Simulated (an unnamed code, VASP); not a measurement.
# In13O20 (partly crystallised In2O3): VASP beside the unnamed code, part 2 of 2

Aim: how closely do two programs agree when they are given the same cell, functional and k mesh? Of the first pair: The structure shown is the start of the unnamed-code relaxation below; VASP solves that cell, so the two are compared at the walk's first step.

VASP 6.6.1 and the unnamed code.

So far. Step 3 (VASP: single point, revPBE, start cell, pair 1): The run ends at a pressure of 0.40 GPa, with forces up to 1.5 eV/Å.

## (6) VASP: single point, revPBE, relaxed atoms in a fixed cell, pair 2

Level of this step: revPBE; plane waves and PAW (In_d, O) (VASP).

The same cell, functional, mesh and smearing now go to VASP, with its own data sets.

Input file INCAR:

```
SYSTEM = In13O20
PREC = Accurate
ENCUT = 520
EDIFF = 1E-06
NELM = 120
ISMEAR = -1
SIGMA = 0.05
LREAL = Auto
ALGO = Normal
GGA = RE
NBANDS = 504
LORBIT = 11
LWAVE = .FALSE.
LCHARG = .FALSE.
ISIF = 2
LASPH = .TRUE.
GGA_COMPAT = .FALSE.
NCORE = 2
```

Input file POSCAR:

```
In13O20
1.0
   11.1615600000      0.0000000000      0.0000000000
    0.0000000000     11.1615600000      0.0000000000
    0.0000000000      0.0000000000     11.1615600000
In O
39 60
Direct
    0.9241600000      0.3824300000      0.9733100000
    0.0037100000      0.4064900000      0.6911000000
    0.7695400000      0.9038800000      0.5475200000
    0.5707100000      0.3661100000      0.1551600000
    0.8580700000      0.6525800000      0.7784900000
[... 1 atom line left out ...]
    0.7912900000      0.1543200000      0.7261700000
[... 3 atom lines left out ...]
    0.5800400000      0.6463400000      0.6975900000
[... 5 atom lines left out ...]
    0.9072800000      0.6151700000      0.4496100000
[... 5 atom lines left out ...]
    0.6342200000      0.6152600000      0.3715000000
    0.4561800000      0.4015600000      0.4887200000
[... 1 atom line left out ...]
    0.6712900000      0.1498400000      0.4020600000
    0.5755300000      0.3988800000      0.8654900000
[... 2 atom lines left out ...]
    0.2939100000      0.4168600000      0.7777300000
[... 2 atom lines left out ...]
    0.9646200000      0.1309700000      0.4883800000
[... 2 atom lines left out ...]
    0.1335100000      0.3542300000      0.3167800000
    0.5068400000      0.1553300000      0.6590300000
[... 1 atom line left out ...]
    0.8498600000      0.3637900000      0.2386500000
    0.6979900000      0.5467000000      0.8283000000
[... 7 atom lines left out ...]
    0.5249000000      0.2298700000      0.4774500000
[... 2 atom lines left out ...]
    0.1627600000      0.5317300000      0.6942500000
    0.6584300000      0.0254300000      0.6504000000
    0.0312100000      0.7547700000      0.5285700000
    0.7889100000      0.5005200000      0.3530500000
[... 2 atom lines left out ...]
    0.6202800000      0.2536700000      0.9969800000
    0.5815100000      0.5389900000      0.5418900000
[... 2 atom lines left out ...]
    0.5123900000      0.4807500000      0.2982000000
[... 1 atom line left out ...]
    0.4921500000      0.8149300000      0.6537300000
    0.9098900000      0.0077100000      0.6467600000
    0.7607000000      0.7429400000      0.4420800000
    0.9759800000      0.2308300000      0.3201700000
[... 4 atom lines left out ...]
    0.6973500000      0.2414300000      0.2399100000
[... 1 atom line left out ...]
    0.3939400000      0.3034600000      0.9042500000
    0.3576700000      0.2981000000      0.6406900000
[... 1 atom line left out ...]
    0.0733500000      0.2633500000      0.5855000000
    0.6313100000      0.2680200000      0.7410200000
[... 1 atom line left out ...]
    0.0672300000      0.5128700000      0.4036200000
[... 2 atom lines left out ...]
    0.4497100000      0.5339000000      0.7830500000
    0.9820100000      0.5244000000      0.8631600000
[... 2 atom lines left out ...]
    0.9012900000      0.2881900000      0.8033700000
[... 2 atom lines left out ...]
    0.4831700000      0.7437500000      0.3633900000
    0.7341700000      0.7802000000      0.6997700000
[... 2 atom lines left out ...]
    0.8917600000      0.5430900000      0.6242900000
[... 2 atom lines left out ...]
    0.7983100000      0.2062400000      0.5301300000
    0.3261500000      0.5296600000      0.4570400000
[... 1 atom line left out ...]
    0.6621300000      0.9635900000      0.3750600000
```

Input file KPOINTS:

```
Automatic mesh
0
Gamma
1 1 1
0 0 0
```

The projector-augmented-wave data sets are In_d and O (PBE family, release 64).

Command:

```console
$ mpirun -np 8 vasp_gam
```

Numbers of over 12 decimals in the logs are rounded to 6 here.

The log of the run:

```text
[banner, memory and clock lines left out]
running    8 mpi-ranks, on    1 nodes
[...]
[... a notice as in an earlier step ...]

 LDA part: xc-table for (Slater+PW92), standard interpolation
 POSCAR, INCAR and KPOINTS ok, starting setup
[...]
entering main loop
       N       E                     dE             d eps       ncg     rms          rms(c)
DAV:   1     0.213375237959E+05    0.21338E+05   -0.36855E+05  1008   0.276E+03
DAV:   2     0.592939039282E+04   -0.15408E+05   -0.14902E+05  1008   0.870E+02
DAV:   3     0.589446892640E+03   -0.53399E+04   -0.50580E+04  1008   0.390E+02
DAV:   4    -0.532579466328E+03   -0.11220E+04   -0.10862E+04  1360   0.173E+02
[...]
DAV:  25    -0.502846321623E+03   -0.37160E-05   -0.39331E-05  1208   0.172E-02    0.256E-02
DAV:  26    -0.502846324938E+03   -0.33149E-05   -0.12246E-05   952   0.113E-02    0.185E-02
DAV:  27    -0.502846324314E+03    0.62374E-06   -0.95645E-06   936   0.756E-03
   1 F= -.50284632E+03 E0= -.50266464E+03  d E =-.363371E+00
```

Hardware: 8 MPI ranks of Intel Xeon Platinum 8488C (Sapphire Rapids), shared host.

OUTCAR, selected parts (step 6):

```text
  FREE ENERGIE OF THE ION-ELECTRON SYSTEM (eV)
  ---------------------------------------------------
  free  energy   TOTEN  =      -502.8463243141 eV

  energy  without entropy=     -502.4829535082  energy(sigma->0) =     -502.66463891
```

The run ends at a pressure of 1.14 GPa, with forces up to 0.060 eV/Å.

## (7) Side by side

The largest component of a force difference here is 40 meV/Å.

## (8) the unnamed code: relaxation, revPBE

The two programs are compared at the cell with which this relaxation starts, whose forces are those of its first step.

The structure compared here is the start of the unnamed-code relaxation; VASP solves that cell, so the two are compared at the walk's first step.

Input file input.yaml:

```yaml
crystal:
  lattice:
    - [11.16156, 0.0, 0.0]
    - [0.0, 11.16156, 0.0]
    - [0.0, 0.0, 11.16156]
  atoms:
    - { symbol: In, position: [0.90882, 0.38719, 0.97988] }
    - { symbol: In, position: [0.01472, 0.39762, 0.70438] }
    - { symbol: In, position: [0.7716, 0.90017, 0.54801] }
    - { symbol: In, position: [0.57548, 0.36858, 0.15126] }
    - { symbol: In, position: [0.85657, 0.64677, 0.77976] }
[... 2 atom lines left out ...]
    - { symbol: In, position: [0.35659, 0.62002, 0.27975] }
[... 2 atom lines left out ...]
    - { symbol: In, position: [0.57778, 0.65215, 0.70258] }
[... 1 atom line left out ...]
    - { symbol: In, position: [0.18436, 0.63347, 0.5237] }
[... 2 atom lines left out ...]
    - { symbol: In, position: [0.79831, 0.8483, 0.27377] }
    - { symbol: In, position: [0.90725, 0.61029, 0.45032] }
[... 2 atom lines left out ...]
    - { symbol: In, position: [0.72045, 0.39194, 0.56538] }
    - { symbol: In, position: [0.40879, 0.87958, 0.47985] }
[... 2 atom lines left out ...]
    - { symbol: In, position: [0.41659, 0.38071, 0.45831] }
[... 1 atom line left out ...]
    - { symbol: In, position: [0.6679, 0.13964, 0.39931] }
[... 2 atom lines left out ...]
    - { symbol: In, position: [0.68436, 0.63333, 0.02366] }
[... 8 atom lines left out ...]
    - { symbol: In, position: [0.51474, 0.86915, 0.20438] }
    - { symbol: In, position: [0.84757, 0.35901, 0.24449] }
    - { symbol: O, position: [0.69856, 0.54537, 0.83049] }
    - { symbol: O, position: [0.52506, 0.51812, 0.03105] }
    - { symbol: O, position: [0.66165, 0.73561, 0.1929] }
[... 2 atom lines left out ...]
    - { symbol: O, position: [0.94872, 0.72807, 0.28393] }
[... 1 atom line left out ...]
    - { symbol: O, position: [0.75607, 0.45541, 0.09202] }
    - { symbol: O, position: [0.55882, 0.26238, 0.48749] }
[... 4 atom lines left out ...]
    - { symbol: O, position: [0.02506, 0.74867, 0.53108] }
    - { symbol: O, position: [0.77786, 0.47447, 0.38276] }
[... 3 atom lines left out ...]
    - { symbol: O, position: [0.59217, 0.53218, 0.55255] }
[... 2 atom lines left out ...]
    - { symbol: O, position: [0.50881, 0.47991, 0.29719] }
    - { symbol: O, position: [0.90105, 0.95993, 0.39859] }
    - { symbol: O, position: [0.49847, 0.82233, 0.65563] }
[... 1 atom line left out ...]
    - { symbol: O, position: [0.75885, 0.73476, 0.44235] }
[... 2 atom lines left out ...]
    - { symbol: O, position: [0.37515, 0.75474, 0.12304] }
[... 1 atom line left out ...]
    - { symbol: O, position: [0.25606, 0.81137, 0.59205] }
    - { symbol: O, position: [0.69538, 0.23432, 0.23982] }
[... 5 atom lines left out ...]
    - { symbol: O, position: [0.64618, 0.28963, 0.72436] }
[... 1 atom line left out ...]
    - { symbol: O, position: [0.06547, 0.51212, 0.40253] }
    - { symbol: O, position: [0.19861, 0.72145, 0.33054] }
[... 1 atom line left out ...]
    - { symbol: O, position: [0.44871, 0.53868, 0.78387] }
[... 4 atom lines left out ...]
    - { symbol: O, position: [0.23981, 0.48801, 0.19946] }
    - { symbol: O, position: [0.40037, 0.9813, 0.31092] }
    - { symbol: O, position: [0.48081, 0.7456, 0.3649] }
    - { symbol: O, position: [0.73981, 0.77876, 0.69946] }
[... 2 atom lines left out ...]
    - { symbol: O, position: [0.87513, 0.51203, 0.62304] }
    - { symbol: O, position: [0.41426, 0.25726, 0.14535] }
[... 1 atom line left out ...]
    - { symbol: O, position: [0.79936, 0.21766, 0.52524] }
    - { symbol: O, position: [0.33302, 0.54314, 0.45978] }
    - { symbol: O, position: [0.99851, 0.44445, 0.15564] }
    - { symbol: O, position: [0.65549, 0.95662, 0.38535] }
kpoints:
  mp_grid: { grid: [1, 1, 1] }
hamiltonian:
  xc: revpbe
  pseudopotentials: { kind: paw, paw: { folder: soft_1 } }
scf:
  occupations: { method: fermi_dirac, width: 0.05 }
output:
  forces: true
  eigenvalues: true
relax:
  f_tol: 0.05
  max_steps: 90
```

Command:

```console
$ dft run input.yaml --threads 4 --pin off --max-ram 8192MiB --backend cpu --events-out ev --progress --plain --runs-dir out
```

The log of the run:

```text
[...]
Crystal: 99 atoms, lattice volume = 1390.512 Å³
Basis set: ecut = 420 eV, 27201 PW (Γ), exchange–correlation on 150×150×150 points (8 copies of the dense FFT grid, shifted against one another)
Bands: 533, of which v1, the nominal top of the filled ones, is band 434 counted from 1 (433 counted from 0)
Symmetry: 1 space group operations
[...]
k-points: 1
[...]
SCF iter   1: F=—  HF=-252674.503171 eV  |F-HF|=—  |Δ(HF+E_count)|=         —  Δρ=7.78e-2  dr2=9.91e1  ethr=3.10e-3  ⟨swp⟩=6.0  Hψ=1971  notcnv=0
[...]
- { symbol: O, position: [0.526505, 0.519231, 0.032518] }
    - { symbol: O, position: [0.663506, 0.761298, 0.167901] }
    - { symbol: O, position: [0.298064, 0.050491, 0.022022] }
    - { symbol: O, position: [0.774649, 0.014249, 0.890792] }
    - { symbol: O, position: [0.949090, 0.727102, 0.281859] }
    - { symbol: O, position: [0.564340, 0.755036, 0.902384] }
    - { symbol: O, position: [0.759472, 0.458057, 0.092288] }
[...]
- { symbol: O, position: [0.799492, 0.210854, 0.529758] }
    - { symbol: O, position: [0.329321, 0.545007, 0.465114] }
    - { symbol: O, position: [1.000583, 0.447873, 0.152266] }
    - { symbol: O, position: [0.657890, 0.957703, 0.381485] }
```

Run time: 89 s. Hardware: 4 threads of Intel Xeon 6975P-C (Granite Rapids), shared host; peak memory 2.2 GiB.

## (9) VASP: single point, revPBE, start cell, pair 3

The same cell, functional, mesh and smearing now go to VASP, with its own data sets.

INCAR is that of step 6.

Input file POSCAR:

```
In13O20
1.0
   11.1615600000      0.0000000000      0.0000000000
    0.0000000000     11.1615600000      0.0000000000
    0.0000000000      0.0000000000     11.1615600000
In O
39 60
Direct
    0.9088156136      0.3871860206      0.9798809485
    0.0147201646      0.3976236297      0.7043818248
    0.7716036110      0.9001698687      0.5480058343
    0.5754840721      0.3685775107      0.1512602181
    0.8565738123      0.6467733901      0.7797565932
[... 2 atom lines left out ...]
    0.3565899390      0.6200208573      0.2797458420
[... 2 atom lines left out ...]
    0.5777776583      0.6521489828      0.7025810012
[... 1 atom line left out ...]
    0.1843559502      0.6334687983      0.5236991962
[... 2 atom lines left out ...]
    0.7983113472      0.8483043589      0.2737699748
    0.9072477324      0.6102910346      0.4503223564
[... 2 atom lines left out ...]
    0.7204458875      0.3919434201      0.5653779579
    0.4087869438      0.8795813488      0.4798522787
[... 2 atom lines left out ...]
    0.4165905124      0.3807084314      0.4583140708
[... 1 atom line left out ...]
    0.6678994692      0.1396399786      0.3993079820
[... 2 atom lines left out ...]
    0.6843577421      0.6333344085      0.0236615670
[... 8 atom lines left out ...]
    0.5147398751      0.8691526991      0.2043800329
    0.8475696946      0.3590089557      0.2444909135
    0.6985582660      0.5453717939      0.8304932285
    0.5250610130      0.5181175391      0.0310530069
    0.6616458631      0.7356140181      0.1929031426
[... 2 atom lines left out ...]
    0.9487204298      0.7280702697      0.2839298449
[... 1 atom line left out ...]
    0.7560681482      0.4554112508      0.0920211870
    0.5588197349      0.2623826777      0.4874856203
[... 4 atom lines left out ...]
    0.0250592211      0.7486677490      0.5310816768
    0.7778572171      0.4744677267      0.3827601160
[... 3 atom lines left out ...]
    0.5921663280      0.5321836732      0.5525482101
[... 2 atom lines left out ...]
    0.5088088045      0.4799060346      0.2971896402
    0.9010478822      0.9599285405      0.3985912364
    0.4984697480      0.8223312870      0.6556341587
[... 1 atom line left out ...]
    0.7588544970      0.7347628826      0.4423485606
[... 2 atom lines left out ...]
    0.3751536524      0.7547421687      0.1230383566
[... 1 atom line left out ...]
    0.2560573970      0.8113740373      0.5920498568
    0.6953777071      0.2343220840      0.2398231072
[... 5 atom lines left out ...]
    0.6461820749      0.2896279732      0.7243611108
[... 1 atom line left out ...]
    0.0654657593      0.5121237533      0.4025333376
    0.1986102301      0.7214493315      0.3305362333
[... 1 atom line left out ...]
    0.4487096786      0.5386791810      0.7838689215
[... 4 atom lines left out ...]
    0.2398141478      0.4880142202      0.1994613656
    0.4003741412      0.9812965213      0.3109242794
    0.4808109261      0.7456036611      0.3649041890
    0.7398069804      0.7787621085      0.6994631575
[... 2 atom lines left out ...]
    0.8751285663      0.5120341601      0.6230401485
    0.4142610890      0.2572579460      0.1453470662
[... 1 atom line left out ...]
    0.7993595877      0.2176577468      0.5252401994
    0.3330179652      0.5431409230      0.4597833995
    0.9985073771      0.4444540011      0.1556413261
    0.6554908095      0.9566225510      0.3853493598
```

KPOINTS is that of step 6.

Command:

```console
$ mpirun -np 8 vasp_gam
```

The log of the run:

```text
[... set-up lines as in an earlier step ...]
 entering main loop
       N       E                     dE             d eps       ncg     rms          rms(c)
DAV:   1     0.213561150040E+05    0.21356E+05   -0.36847E+05  1008   0.276E+03
DAV:   2     0.590213179116E+04   -0.15454E+05   -0.14946E+05  1008   0.866E+02
DAV:   3     0.579660976364E+03   -0.53225E+04   -0.50368E+04  1008   0.389E+02
DAV:   4    -0.531121837384E+03   -0.11108E+04   -0.10727E+04  1384   0.172E+02
[...]
DAV:  28    -0.501276350324E+03    0.94557E-05   -0.18860E-04  1336   0.254E-02    0.421E-02
DAV:  29    -0.501276347508E+03    0.28161E-05   -0.18511E-05  1176   0.117E-02    0.269E-02
DAV:  30    -0.501276346739E+03    0.76872E-06   -0.83901E-06   856   0.759E-03
   1 F= -.50127635E+03 E0= -.50113443E+03  d E =-.283835E+00
```

Hardware: 8 MPI ranks of Intel Xeon Platinum 8488C (Sapphire Rapids), shared host.

Parts of OUTCAR (step 9):

```text
  FREE ENERGIE OF THE ION-ELECTRON SYSTEM (eV)
  ---------------------------------------------------
  free  energy   TOTEN  =      -501.2763467393 eV

  energy  without entropy=     -500.9925117578  energy(sigma->0) =     -501.13442925
```

The run ends at a pressure of 0.26 GPa, with forces up to 1.8 eV/Å.

## (10) Side by side

Forces on 10 of the 99 atoms, those with the largest forces and the largest differences (eV/Å; atoms numbered as in POSCAR):

```
atom         unnamed x, y, z            VASP x, y, z
 In8     1.733, 0.031, 0.447     1.739, 0.032, 0.420
In16   -0.796, -0.664, 0.139   -0.802, -0.653, 0.136
In17  -1.547, -0.137, -0.265  -1.537, -0.120, -0.283
In20   -0.239, 0.570, -0.721   -0.230, 0.553, -0.725
 O42    0.087, 0.889, -0.834    0.081, 0.868, -0.833
 O54    0.835, -0.740, 0.190    0.813, -0.740, 0.197
 O55   -0.015, 0.057, -0.028   -0.035, 0.095, -0.046
 O61  -0.646, -0.800, -0.173  -0.645, -0.784, -0.161
 O89   -0.582, 0.692, -0.141   -0.548, 0.670, -0.136
 O99    0.003, 0.184, -0.029   -0.016, 0.148, -0.043
```

The forces differ by 12 meV/Å r.m.s., which is 4.6 % of the r.m.s. force of 0.256 eV/Å (both taken over all components). VASP's last cycles still show a density residual of 3e-03, so its state may not be settled.

## (11) Results

```
r.m.s. force difference (single point, revPBE, start cell, pair 1)                    : 4.5 % of the r.m.s. force
r.m.s. force difference (single point, revPBE, relaxed atoms in a fixed cell, pair 2) : 12 meV/Å
r.m.s. force difference (single point, revPBE, start cell, pair 3)                    : 4.6 % of the r.m.s. force
```

The r.m.s. force difference is 4.6 % of the r.m.s. force (single point, revPBE, start cell, pair 3), beyond the 3 % picked in this series as the mark of a large difference. What causes the difference of the single point, revPBE, relaxed atoms in a fixed cell, pair 2 pair stays open here. 1 further pair of this series is not shown here. How closely two codes agree says nothing of how well the functional describes the real material.

[Lines on the potential files, build, host, timing and source positions are cut from VASP's logs without a mark.]

[Logs are printed without paths, hosts, clocks, repeated set-up lines and the standing remarks that a program may print on its own settings, such as how far it seeks lower states.]

[Hosts, paths, dates, database ids (printed as entryN), source tags and the programs' standing remarks are cut or masked in the printed files.]

[VASP runs that did not converge can be left out without a line of their own.]
